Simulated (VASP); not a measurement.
The input files of a VASP run:

**INCAR**
```
SYSTEM = TiCo
PREC = Accurate
ENCUT = 400
EDIFF = 1E-6
NELM = 100
ALGO = Normal
LREAL = .FALSE.
LASPH = .TRUE.
ISMEAR = 1
SIGMA = 0.1
GGA = PE
LMAXMIX = 4
LWAVE = .FALSE.
LCHARG = .FALSE.
ISIF = 2
```

### KPOINTS
```
Automatic mesh
0
Gamma
3 3 3
0 0 0
```

### POSCAR
```
TiCo
1
    5.6502030000     0.0000000000     0.0000000000
    0.0000000000     5.6502030000     0.0000000000
    0.0000000000     0.0000000000     5.6502030000
Ti Co
1 1
Direct
  0.0000000000   0.0000000000   0.0000000000
  0.5000000000   0.5000000000   0.5000000000
```

POTCAR, in this order: Ti_sv Co (PBE.64 set). Program: vasp_std.

Output of the run:

**standard output**
```
...
DAV:  77    -0.463652402841E+02    0.28022E+01   -0.18223E+00   148   0.279E+00    0.672E+01
DAV:  78    -0.499785273256E+02   -0.36133E+01   -0.27899E+00   148   0.492E+00    0.716E+01
DAV:  79    -0.458230724314E+02    0.41555E+01   -0.48013E-01   142   0.426E+00    0.715E+01
DAV:  80    -0.284307618629E+02    0.17392E+02   -0.22498E+00   142   0.831E+00    0.666E+01
DAV:  81    -0.320240286969E+02   -0.35933E+01   -0.11287E+00   168   0.382E+00    0.702E+01
DAV:  82    -0.216353412863E+02    0.10389E+02   -0.18272E+00   162   0.391E+00    0.647E+01
DAV:  83    -0.126465749885E+02    0.89888E+01   -0.12038E+00   194   0.458E+00    0.621E+01
DAV:  84    -0.643727140213E+01    0.62093E+01   -0.69808E+01   204   0.104E+01    0.198E+01
DAV:  85    -0.438931902768E+02   -0.37456E+02   -0.17480E+02   206   0.452E+01    0.695E+01
DAV:  86    -0.440230292957E+01    0.39491E+02   -0.57532E+01   144   0.249E+01    0.185E+01
DAV:  87    -0.609500733352E+01   -0.16927E+01   -0.25383E+00   174   0.105E+01    0.415E+01
DAV:  88    -0.652866756725E+01   -0.43366E+00   -0.10314E+01   216   0.827E+00    0.195E+01
DAV:  89    -0.287768384866E+02   -0.22248E+02   -0.99947E+01   184   0.316E+01    0.635E+01
DAV:  90    -0.722822172912E+01    0.21549E+02   -0.88757E+01   152   0.200E+01    0.173E+01
DAV:  91    -0.661226596191E+01    0.61596E+00   -0.46424E+00   136   0.973E+00    0.165E+01
DAV:  92    -0.113514216751E+02   -0.47392E+01   -0.12593E+01   146   0.130E+01    0.522E+01
DAV:  93    -0.885208005527E+01    0.24993E+01   -0.70376E+01   198   0.166E+01    0.214E+01
DAV:  94    -0.183723719226E+02   -0.95203E+01   -0.66480E+01   158   0.299E+01    0.510E+01
DAV:  95    -0.921050258681E+01    0.91619E+01   -0.56901E+01   168   0.199E+01    0.214E+01
DAV:  96    -0.268552791486E+02   -0.17645E+02   -0.99587E+01   136   0.405E+01    0.542E+01
DAV:  97    -0.192752067150E+02    0.75801E+01   -0.15496E+01   172   0.887E+00    0.641E+01
DAV:  98    -0.122013809063E+02    0.70738E+01   -0.98203E+00   196   0.586E+00    0.610E+01
DAV:  99    -0.132037928188E+02   -0.10024E+01   -0.32317E-01   164   0.308E+00    0.613E+01
DAV: 100    -0.170129882802E+02   -0.38092E+01   -0.63009E-01   204   0.234E+00

 -----------------------------------------------------------------------------
|                                                                             |
|           W    W    AA    RRRRR   N    N  II  N    N   GGGG   !!!           |
|           W    W   A  A   R    R  NN   N  II  NN   N  G    G  !!!           |
|           W    W  A    A  R    R  N N  N  II  N N  N  G       !!!           |
|           W WW W  AAAAAA  RRRRR   N  N N  II  N  N N  G  GGG   !            |
|           WW  WW  A    A  R   R   N   NN  II  N   NN  G    G                |
|           W    W  A    A  R    R  N    N  II  N    N   GGGG   !!!           |
|                                                                             |
|     The electronic self-consistency was not achieved in the given           |
|     number of steps (NELM). The forces and other quantities evaluated       |
|     might not be reliable so examine the results carefully. If you find     |
|     spurious results, we suggest increasing NELM, if you were close to      |
|     convergence or switching to a different ALGO or adjusting the           |
|     density mixing parameters otherwise.                                    |
|                                                                             |
 -----------------------------------------------------------------------------

 -----------------------------------------------------------------------------
|                                                                             |
|               ----> ADVICE to this user running VASP <----                  |
|                                                                             |
|     Your highest band is occupied at some k-points! Unless you are          |
|     performing a calculation for an insulator or semiconductor, without     |
|     unoccupied bands, you have included TOO FEW BANDS!! Please increase     |
|     the parameter NBANDS in file INCAR to ensure that the highest band      |
|     is unoccupied at all k-points. It is always recommended to include      |
|     a few unoccupied bands to accelerate the convergence of                 |
|     molecular-dynamics runs (even for insulators or semiconductors),        |
|     since the presence of unoccupied bands improves wavefunction            |
|     prediction and helps to suppress 'band-crossings'.                      |
|                                                                             |
 -----------------------------------------------------------------------------

   1 F= -.17012988E+02 E0= -.17020040E+02  d E =0.211562E-01
```

File OUTCAR:
```
------------------------ aborting loop EDIFF was not reached (unconverged)  ----------------------------
  FORCE on cell =-STRESS in cart. coord.  units (eV):
  Direction    XX          YY          ZZ          XY          YZ          ZX
  --------------------------------------------------------------------------------------
  Total      244.2456389    244.2456389    244.2456389     -0.0000000      0.0000000     -0.0000000
  in kB     2169.4280248   2169.4280248   2169.4280248     -0.0000000      0.0000000     -0.0000000
  external PRESSURE =    2169.4280248 kB  Pullay stress =       0.0000000 kB
  volume of cell :      180.38
      direct lattice vectors                 reciprocal lattice vectors
     5.650203000  0.000000000  0.000000000     0.176984792  0.000000000  0.000000000
     0.000000000  5.650203000  0.000000000     0.000000000  0.176984792  0.000000000
     0.000000000  0.000000000  5.650203000     0.000000000  0.000000000  0.176984792
 POSITION                                       TOTAL-FORCE (eV/Angst)
 -----------------------------------------------------------------------------------
      0.00000      0.00000      0.00000         0.000000      0.000000      0.000000
      2.82510      2.82510      2.82510         0.000000      0.000000      0.000000
 -----------------------------------------------------------------------------------
    total drift:                               -0.000000      0.000000     -0.000000
  FREE ENERGIE OF THE ION-ELECTRON SYSTEM (eV)
  ---------------------------------------------------
  free  energy   TOTEN  =       -17.0129882802 eV

  energy  without entropy=      -17.0341444314  energy(sigma->0) =      -17.02004033
```
(Selected blocks of OUTCAR.)

**Question.** Read the log: what went wrong, and how is it fixed?

**Answer.** The cause: the lattice was typed in bohr, and VASP reads ångström. The run did not converge; its last values are not results. Against the sound run, the volume increases by 570 %; the energy and pressure can't be compared, since the failed run never settled. To mend it, correct POSCAR, correct KPOINTS.
POSCAR:
```
TiCo
1
    2.9900000000     0.0000000000     0.0000000000
    0.0000000000     2.9900000000     0.0000000000
    0.0000000000     0.0000000000     2.9900000000
Ti Co
1 1
Direct
  0.0000000000   0.0000000000   0.0000000000
  0.5000000000   0.5000000000   0.5000000000
```
### KPOINTS
```
Automatic mesh
0
Gamma
9 9 9
0 0 0
```
The mended run (PBE GGA, plane waves, VASP's PBE PAW potentials (set 64)) converges, and its OSZICAR ends with
```
   1 F= -.15613325E+02 E0= -.15611492E+02  d E =-.549948E-02
```

The compound is TiCo in the CsCl type structure. The cell was not relaxed at this level. The run is not spin-polarised, so no magnetic state was tried. The electron count is odd and the run is not spin-polarised, which forces a metal. The failed run's warning that the highest band is occupied is gone in the mended run, with the same number of bands.
